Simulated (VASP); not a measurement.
Computed with PBE GGA, VASP's PBE PAW potentials (set 64) (plane waves; VASP).

The input files of a VASP run:

**POSCAR**
```
K2S
1
    0.0000000000     3.7076180000     3.6065680000
    3.6717560000     0.0000000000     3.6065680000
    3.6717560000     3.7076180000     0.0000000000
K S
2 1
Direct
  0.2500000000   0.2500000000   0.2500000000
  0.7500000000   0.7500000000   0.7500000000
 -0.0073920000   0.0073920000   0.0073920000
```

INCAR:
```
SYSTEM = K2S
PREC = Accurate; ENCUT = 400; LREAL = .False.
LASPH = .True.
EDIFF = 1E-6; NELM = 100; ALGO = Normal
ISMEAR = 0; SIGMA = 0.05
GGA = PE
ISIF = 2
LWAVE = .False.; LCHARG = .False.
```

**KPOINTS**
```
K-points
0
gamma
 5 5 5
```

POTCAR, in this order: K_sv S (PBE.64 set). Program: vasp_std.

What VASP printed:

File OUTCAR:
```
 ion  position               nearest neighbor table
   1  0.250  0.250  0.250-   3 3.14   3 3.14   3 3.20   3 3.20   2 3.61   2 3.61   2 3.67   2 3.67
                             2 3.71   2 3.71
   2  0.750  0.750  0.750-   3 3.14   3 3.14   3 3.20   3 3.20   1 3.61   1 3.61   1 3.67   1 3.67
                             1 3.71   1 3.71
   3  0.993  0.007  0.007-   2 3.14   2 3.14   1 3.14   1 3.14   2 3.20   1 3.20   1 3.20   2 3.20
  LATTYP: Found a face centered orthorhombic cell.
 ALAT       =     7.2131360000
 B/A-ratio  =     1.0180748013
 C/A-ratio  =     1.0280183266
 Subroutine PRICEL returns:
 Original cell was already a primitive cell.
 Subroutine GETGRP returns: Found  4 space group operations
The static configuration has the point symmetry C_2v.
The dynamic configuration has the point symmetry C_2v.
 Subroutine INISYM returns: Found  4 space group operations
 Subroutine IBZKPT returns following result:
 Found     27 irreducible k-points:

 Following reciprocal coordinates:
            Coordinates               Weight
  0.000000  0.000000  0.000000      1.000000
  0.200000 -0.000000 -0.000000      8.000000
  0.400000  0.000000 -0.000000      8.000000
  0.200000  0.200000  0.000000      2.000000
  0.400000  0.200000  0.000000      8.000000
 -0.400000  0.200000 -0.000000      8.000000
 -0.200000  0.200000  0.000000      4.000000
  0.400000  0.400000  0.000000      2.000000
 -0.400000  0.400000  0.000000      4.000000
  0.200000  0.000000  0.200000      2.000000
  0.400000  0.000000  0.200000      8.000000
 -0.400000  0.000000  0.200000      8.000000
 -0.200000  0.000000  0.200000      4.000000
  0.000000  0.200000  0.200000      2.000000
  0.400000  0.200000  0.200000      4.000000
 -0.400000  0.200000  0.200000      8.000000
 -0.200000  0.200000  0.200000      8.000000
 -0.400000  0.400000  0.200000      4.000000
 -0.200000  0.400000  0.200000      4.000000
...
```

File OSZICAR:
```
       N       E                     dE             d eps       ncg     rms          rms(c)
DAV:   1     0.136051309864E+03    0.13605E+03   -0.98742E+03   864   0.106E+03
DAV:   2    -0.424984469702E+00   -0.13648E+03   -0.13424E+03   976   0.306E+02
DAV:   3    -0.106172988600E+02   -0.10192E+02   -0.10175E+02  1664   0.677E+01
DAV:   4    -0.108187161456E+02   -0.20142E+00   -0.20138E+00  1224   0.872E+00
DAV:   5    -0.108272998706E+02   -0.85837E-02   -0.85835E-02  1456   0.118E+00    0.549E+00
DAV:   6    -0.945461127862E+01    0.13727E+01   -0.41144E+00  1000   0.879E+00    0.490E+00
DAV:   7    -0.937396771449E+01    0.80644E-01   -0.11352E+00  1104   0.397E+00    0.385E+00
DAV:   8    -0.939188162805E+01   -0.17914E-01   -0.23361E-01  1016   0.217E+00    0.510E-01
DAV:   9    -0.938647553210E+01    0.54061E-02   -0.67458E-02  1192   0.929E-01    0.467E-01
DAV:  10    -0.939138364278E+01   -0.49081E-02   -0.73590E-03   944   0.410E-01    0.913E-02
DAV:  11    -0.939170512066E+01   -0.32148E-03   -0.20949E-03  1168   0.171E-01    0.337E-02
DAV:  12    -0.939191995909E+01   -0.21484E-03   -0.73119E-04   960   0.104E-01    0.483E-02
DAV:  13    -0.939191340464E+01    0.65544E-05   -0.67202E-05  1264   0.282E-02    0.181E-02
DAV:  14    -0.939191324952E+01    0.15512E-06   -0.52798E-06   800   0.960E-03
   1 F= -.93919132E+01 E0= -.93919132E+01  d E =-.113191E-16
```

File OUTCAR:
```
------------------------ aborting loop because EDIFF is reached ----------------------------------------
  FORCE on cell =-STRESS in cart. coord.  units (eV):
  Direction    XX          YY          ZZ          XY          YZ          ZX
  --------------------------------------------------------------------------------------
  Total        0.7135179      0.5819520      0.9787515      0.0000000      0.0000000      0.0000000
  in kB       11.6418646      9.4952155     15.9694557      0.0000000      0.0000000      0.0000000
  external PRESSURE =      12.3688453 kB  Pullay stress =       0.0000000 kB
  volume of cell :       98.20
      direct lattice vectors                 reciprocal lattice vectors
     0.000000000  3.707618000  3.606568000    -0.136174626  0.134857475  0.138635955
     3.671756000  0.000000000  3.606568000     0.136174626 -0.134857475  0.138635955
     3.671756000  3.707618000  0.000000000     0.136174626  0.134857475 -0.138635955
  FREE ENERGIE OF THE ION-ELECTRON SYSTEM (eV)
  ---------------------------------------------------
  free  energy   TOTEN  =        -9.3919132495 eV

  energy  without entropy=       -9.3919132495  energy(sigma->0) =       -9.39191325
```
(Selected blocks of OUTCAR.)

The compound is K2S in the antifluorite structure. The cell was not relaxed at this level, atoms are displaced from their ideal sites.
